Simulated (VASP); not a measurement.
Method: rev-vdW-DF2, VASP's PBE PAW potentials (set 64) (plane waves; VASP 6.6.1).

VASP ran on this input.

File POSCAR:
```
Be2C
3.0298440
  0.0000000000   0.7071067608   0.7071067608
  0.7071067608   0.0000000000   0.7071067608
  0.7071067608   0.7071067608   0.0000000000
Be C
2 1
direct
  0.2500000000   0.2500000000   0.2500000000
  0.7500000000   0.7500000000   0.7500000000
  0.0000000000   0.0000000000   0.0000000000
```

**INCAR**
```
SYSTEM = Be2C
PREC = Accurate
ENCUT = 520
EDIFF = 1E-7
NELM = 100
ALGO = Normal
LREAL = .FALSE.
LASPH = .TRUE.
ISMEAR = 0
SIGMA = 0.05
GGA = MK
PARAM1 = 0.1234568
PARAM2 = 0.7114
ZAB_VDW = -1.8867
LUSE_VDW = .TRUE.
AGGAC = 0.0
LWAVE = .FALSE.
LCHARG = .FALSE.
ISIF = 2
```

File KPOINTS:
```
Automatic mesh
0
G
  9 9 9
0 0 0
```

POTCAR, in this order: Be C (PBE.64 set). Program: vasp_std.

Output

### OSZICAR
```
       N       E                     dE             d eps       ncg     rms          rms(c)
DAV:   1     0.824885661694E+01    0.82489E+01   -0.40534E+03   560   0.906E+02
DAV:   2    -0.166719289028E+02   -0.24921E+02   -0.23726E+02   880   0.133E+02
DAV:   3    -0.170799270390E+02   -0.40800E+00   -0.40800E+00   680   0.181E+01
DAV:   4    -0.170817421536E+02   -0.18151E-02   -0.18151E-02   864   0.124E+00
DAV:   5    -0.170817428675E+02   -0.71385E-06   -0.71385E-06   704   0.205E-02    0.565E+00
DAV:   6    -0.159535823521E+02    0.11282E+01   -0.45274E+00   584   0.122E+01    0.222E+00
DAV:   7    -0.158979047040E+02    0.55678E-01   -0.17817E-01   840   0.326E+00    0.129E+00
DAV:   8    -0.158886181813E+02    0.92865E-02   -0.11401E-02   560   0.144E+00    0.170E-01
DAV:   9    -0.158886449187E+02   -0.26737E-04   -0.64938E-05   936   0.816E-02    0.134E-01
DAV:  10    -0.158886885075E+02   -0.43589E-04   -0.17194E-04   624   0.116E-01    0.172E-02
DAV:  11    -0.158886805405E+02    0.79670E-05   -0.36831E-05   624   0.353E-02    0.384E-03
DAV:  12    -0.158886806018E+02   -0.61313E-07   -0.17163E-06   728   0.122E-02    0.106E-03
DAV:  13    -0.158886805860E+02    0.15770E-07   -0.43826E-08   480   0.184E-03
   1 F= -.15888681E+02 E0= -.15888681E+02  d E =-.100763E-18
```

**OUTCAR**
```
------------------------ aborting loop because EDIFF is reached ----------------------------------------
  FORCE on cell =-STRESS in cart. coord.  units (eV):
  Direction    XX          YY          ZZ          XY          YZ          ZX
  --------------------------------------------------------------------------------------
  Total        0.7980102      0.7980102      0.7980102      0.0000000      0.0000000      0.0000000
  in kB       65.0089615     65.0089615     65.0089615      0.0000000      0.0000000      0.0000000
  external PRESSURE =      65.0089615 kB  Pullay stress =       0.0000000 kB
  volume of cell :       19.67
      direct lattice vectors                 reciprocal lattice vectors
     0.000000000  2.142423176  2.142423176    -0.233380597  0.233380597  0.233380597
     2.142423176  0.000000000  2.142423176     0.233380597 -0.233380597  0.233380597
     2.142423176  2.142423176  0.000000000     0.233380597  0.233380597 -0.233380597
  FREE ENERGIE OF THE ION-ELECTRON SYSTEM (eV)
  ---------------------------------------------------
  free  energy   TOTEN  =       -15.8886805860 eV

  energy  without entropy=      -15.8886805860  energy(sigma->0) =      -15.88868059
```
(Selected blocks of OUTCAR.)

The compound is Be2C in the antifluorite structure. This cell is one point of a volume scan, at 0.97 of the reference volume.
